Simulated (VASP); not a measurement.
Computed with PBE GGA with spin-orbit coupling, VASP's PBE PAW potentials (set 64) (plane waves; VASP).

A VASP calculation is set up with these files.

**POSCAR**
```
Ge8
1
    5.7498159747     0.0000000000     0.0000000000
    0.0000000000     5.7498159747     0.0000000000
    0.0000000000     0.0000000000     5.7498159747
Ge
8
Direct
  0.0000000000   0.0000000000   0.0000000000
  0.2500000000   0.2500000000   0.2500000000
  0.5000000000   0.5000000000   0.0000000000
  0.7500000000   0.7500000000   0.2500000000
  0.5000000000   0.0000000000   0.5000000000
  0.7500000000   0.2500000000   0.7500000000
  0.0000000000   0.5000000000   0.5000000000
  0.2500000000   0.7500000000   0.7500000000
```

**INCAR**
```
LSORBIT = .True.
LREAL = .False.
ALGO = Normal
LASPH = .True.   # aspherical one-centre terms
MAGMOM = 24*0
PREC = Accurate
SYSTEM = Ge8
LWAVE = .True.
GGA = PE   # PBE
LCHARG = .False.
ENCUT = 400   # plane-wave cut-off (eV)
SIGMA = 0.05   # width (eV)
LMAXMIX = 4   # l cut-off of mixed one-centre charges
ISMEAR = 0   # Gaussian
EDIFF = 1E-6   # SCF stop (eV)
NELM = 100
GGA_COMPAT = .False.
```

**KPOINTS**
```
Automatic mesh
0
Gamma
4 4 4
0 0 0
```

POTCAR, in this order: Ge_d (PBE.64 set). Program: vasp_ncl.

What VASP printed:

**OSZICAR**
```
       N       E                     dE             d eps       ncg     rms          rms(c)
DAV:   1     0.153405596938E+04    0.15341E+04   -0.40804E+04  2982   0.402E+03
DAV:   2     0.294206936684E+03   -0.12398E+04   -0.12011E+04  2680   0.101E+03
DAV:   3     0.195299976359E+01   -0.29225E+03   -0.27644E+03  2788   0.262E+02
DAV:   4    -0.347545615735E+02   -0.36708E+02   -0.35430E+02  3074   0.990E+01
DAV:   5    -0.364186339934E+02   -0.16641E+01   -0.16425E+01  2952   0.224E+01    0.623E+00
DAV:   6    -0.362723656066E+02    0.14627E+00   -0.50551E-01  3270   0.347E+00    0.354E+00
DAV:   7    -0.361640040697E+02    0.10836E+00   -0.18102E-01  2992   0.208E+00    0.540E-01
DAV:   8    -0.361689589701E+02   -0.49549E-02   -0.16087E-02  3032   0.744E-01    0.274E-01
DAV:   9    -0.361718054997E+02   -0.28465E-02   -0.15705E-03  3502   0.139E-01    0.114E-01
DAV:  10    -0.361728057277E+02   -0.10002E-02   -0.13184E-03  2836   0.978E-02    0.234E-02
DAV:  11    -0.361728117082E+02   -0.59805E-05   -0.35096E-05  3244   0.573E-02    0.912E-03
DAV:  12    -0.361728198885E+02   -0.81803E-05   -0.10460E-05  2060   0.139E-02    0.362E-03
DAV:  13    -0.361728206937E+02   -0.80516E-06   -0.74877E-07  1916   0.594E-03
   1 F= -.36172821E+02 E0= -.36172089E+02  d E =-.146296E-02  mag=     0.0000    -0.0000     0.0000
```

**OUTCAR**
```
------------------------ aborting loop because EDIFF is reached ----------------------------------------
  FORCE on cell =-STRESS in cart. coord.  units (eV):
  Direction    XX          YY          ZZ          XY          YZ          ZX
  --------------------------------------------------------------------------------------
  Total        0.1575664      0.1575664      0.1575664     -0.0000000     -0.0000000     -0.0000000
  in kB        1.3280435      1.3280435      1.3280435     -0.0000000     -0.0000000     -0.0000000
  external PRESSURE =       1.3280435 kB  Pullay stress =       0.0000000 kB
  volume of cell :      190.09
      direct lattice vectors                 reciprocal lattice vectors
     5.749815975  0.000000000  0.000000000     0.173918610  0.000000000  0.000000000
     0.000000000  5.749815975  0.000000000     0.000000000  0.173918610  0.000000000
     0.000000000  0.000000000  5.749815975     0.000000000  0.000000000  0.173918610
 POSITION                                       TOTAL-FORCE (eV/Angst)
 -----------------------------------------------------------------------------------
      0.00000      0.00000      0.00000         0.000000     -0.000000     -0.000000
      1.43745      1.43745      1.43745         0.000000     -0.000000      0.000000
      2.87491      2.87491      0.00000        -0.000000     -0.000000      0.000000
      4.31236      4.31236      1.43745        -0.000000      0.000000     -0.000000
      2.87491      0.00000      2.87491        -0.000000      0.000000     -0.000000
      4.31236      1.43745      4.31236        -0.000000      0.000000     -0.000000
      0.00000      2.87491      2.87491         0.000000     -0.000000      0.000000
      1.43745      4.31236      4.31236        -0.000000     -0.000000     -0.000000
 -----------------------------------------------------------------------------------
    total drift:                               -0.000000     -0.000000     -0.000000
  FREE ENERGIE OF THE ION-ELECTRON SYSTEM (eV)
  ---------------------------------------------------
  free  energy   TOTEN  =       -36.1728206937 eV

  energy  without entropy=      -36.1713577350  energy(sigma->0) =      -36.17208921

 Ion:    1  E_soc:     -0.0188479

 Ion:    2  E_soc:     -0.0188479

 Ion:    3  E_soc:     -0.0188479

 Ion:    4  E_soc:     -0.0188479

 Ion:    5  E_soc:     -0.0188479

 Ion:    6  E_soc:     -0.0188479

 Ion:    7  E_soc:     -0.0188479

 Ion:    8  E_soc:     -0.0188479
```
(Selected blocks of OUTCAR.)

The cell is a supercell.
